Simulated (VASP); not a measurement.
VASP runs on Cs (bcc) share one base input (PBE GGA, plane waves, VASP's PBE PAW potentials (set 64)) and change the settings named in each case.

**INCAR**
```
SYSTEM = Cs
PREC = Accurate
ENCUT = 400
EDIFF = 1E-6
NELM = 100
ALGO = Normal
LREAL = .FALSE.
LASPH = .TRUE.
ISMEAR = 1
SIGMA = 0.1
GGA = PE
LMAXMIX = 4
LWAVE = .FALSE.
LCHARG = .FALSE.
ISIF = 2
```

### POSCAR
```
Cs
1
   -3.0100520000     2.9596220000     3.0152290000
    3.0100520000    -2.9596220000     3.0152290000
    3.0100520000     2.9596220000    -3.0152290000
Cs
1
Direct
  0.0000000000   0.0000000000   0.0000000000
```

**KPOINTS**
```
Automatic mesh
0
Gamma
8 8 8
0 0 0
```

POTCAR, in this order: Cs_sv (PBE.64 set). Program: vasp_std.

| change | E(σ→0) (eV/atom) | −TS (eV) |
|---|---|---|
| base run | -0.8381 | -0.0029 |
| ISMEAR = 0, NELECT = 8.5, SIGMA = 0.05 | -1.1798 | -0.0015 |
| ISMEAR = 0, NELECT = 8.9, SIGMA = 0.05 | -0.9059 | -0.0023 |
| ISMEAR = 0, NELECT = 8.98, SIGMA = 0.05 | -0.8508 | -0.0038 |
| ISMEAR = 0, NELECT = 9.02, SIGMA = 0.05 | -0.8249 | -0.0041 |
| ISMEAR = 0, NELECT = 9.1, SIGMA = 0.05 | -0.7764 | -0.0036 |
| ISMEAR = 0, NELECT = 9.5, SIGMA = 0.05 | -0.5450 | -0.0013 |
The neutral cell has 9 electrons. Charged cells carry a uniform compensating background, and their energies depend on the zero chosen for the average potential, so a lower energy with fewer electrons doesn't mean that the charged cell is more stable. The 8 × 8 × 8 mesh is coarse for such narrow smearing, so the changes in −TS with the electron count largely reflect the mesh, not the metal's density of states. Unless said otherwise, spin-orbit coupling is left out, though it shifts the bands of the heavy elements here.

Left out are runs that ran out of time, are held back, or changed the cell or the kind of run, fixed moments of cells without a moment, rows past the twelfth, gaps on odd meshes, pressures of charged cells and columns that move by less than the noise.

The compound is Cs in the bcc structure. The cell was not relaxed at this level, it is distorted from the ideal structure.
